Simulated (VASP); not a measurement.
SnTe (space group F-43m): computed properties

Calculation: r2SCAN meta-GGA, VASP's PBE PAW potentials (set 64) (plane waves; VASP 6.6.1).

| Quantity | Value |
|---|---|
| space group | F-43m (216) |
| cell | a = 7.169 Å, b = 7.169 Å, c = 7.169 Å, α = 90.00°, β = 90.00°, γ = 90.00° |
| volume per atom | 46.06 Å^3/atom |
| band gap (over mesh and band path) | 0.08 eV |
| smallest direct gap (over mesh and band path) | 0.87 eV |
| band-edge character | indirect, W to X |
| density | 4.44 g/cm³ |

```cif
data_SnTe
_chemical_formula_sum 'Sn1 Te1'
_space_group_name_H-M_alt 'P 1'
_space_group_IT_number 1
_cell_length_a 5.06925
_cell_length_b 5.06925
_cell_length_c 5.06925
_cell_angle_alpha 60.000
_cell_angle_beta 60.000
_cell_angle_gamma 60.000
loop_
_space_group_symop_operation_xyz
  'x, y, z'
loop_
_atom_site_label
_atom_site_type_symbol
_atom_site_fract_x
_atom_site_fract_y
_atom_site_fract_z
_atom_site_occupancy
Sn1 Sn 0.00000 0.00000 0.00000 1
Te1 Te 0.75000 0.75000 0.75000 1
```

Unless said otherwise, spin-orbit coupling is left out, though it shifts the bands of the heavy elements here.

The structure comes from a computed database's SnTe entry (F-43m); it is a hypothetical zinc-blende form, not the rocksalt structure that SnTe takes at ambient conditions, so these values aren't those of ordinary SnTe. It was relaxed first. Symmetry was kept, so distortions that lower it aren't found.
